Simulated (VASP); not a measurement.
```xyz
2
Lattice="1.3655 -2.3651 0.0000 1.3655 2.3651 0.0000 0.0000 0.0000 4.3062" Properties=species:S:1:pos:R:3 pbc="T T T"
Os     1.3655     0.7884     1.0766
Os     1.3655    -0.7884     3.2297
```

All values below come from PBEsol GGA, VASP's PBE PAW potentials (set 64) (plane waves; VASP). Numerical set-up: 480 eV cut-off, 18×18×10 Γ-centred mesh, first-order Methfessel-Paxton smearing of 0.10 eV, potentials Os.

Each row applies one change to this cell, which was relaxed at other settings and keeps the small stress of the first row; at a fixed cut-off the stress holds a Pulay part, so it need not integrate to ΔE exactly. Stress is in GPa, positive when the cell is compressed.

```
change                                 ΔE (meV/atom)    σxx    σyy    σzz  largest shear component, with its sign (GPa)  largest force (eV/Å)
-------------------------------------  -------------  -----  -----  -----  --------------------------------------------  --------------------
none                                             0.0  -0.60  -0.60   1.31                                          0.00                 0.000
atom 2 (Os) moved by 0.020 Å along z             1.8  -0.54  -0.54   1.51                                          0.00                 0.359
atom 2 (Os) moved by -0.020 Å along z            1.8  -0.54  -0.54   1.51                                          0.00                 0.358
atom 2 (Os) moved by 0.040 Å along z             7.2  -0.36  -0.36   2.08                                          0.00                 0.718
atom 2 (Os) moved by -0.040 Å along z            7.2  -0.36  -0.36   2.08                                          0.00                 0.718
atom 2 (Os) moved by 0.070 Å along z            22.1   0.16   0.16   3.59                                          0.00                 1.263
atom 2 (Os) moved by -0.070 Å along z           22.1   0.16   0.16   3.59                                          0.00                 1.263
atom 2 (Os) moved by 0.100 Å along z            45.2   1.03   1.03   5.81                                          0.00                 1.816
atom 2 (Os) moved by -0.100 Å along z           45.2   1.03   1.03   5.81                                          0.00                 1.816
atom 2 (Os) moved by 0.140 Å along z            88.9   2.61   2.61  10.09                                          0.00                 2.570
atom 2 (Os) moved by -0.140 Å along z           88.9   2.61   2.61  10.09                                          0.00                 2.570
atom 2 (Os) moved by 0.180 Å along z           148.4   4.40   4.40  16.46                                          0.00                 3.399
atom 2 (Os) moved by -0.180 Å along z          148.4   4.40   4.40  16.46                                          0.00                 3.399
```

Failed runs are left out, and for metals the shear rows, which the mesh's noise covers.

The compound is Os in the hcp structure.
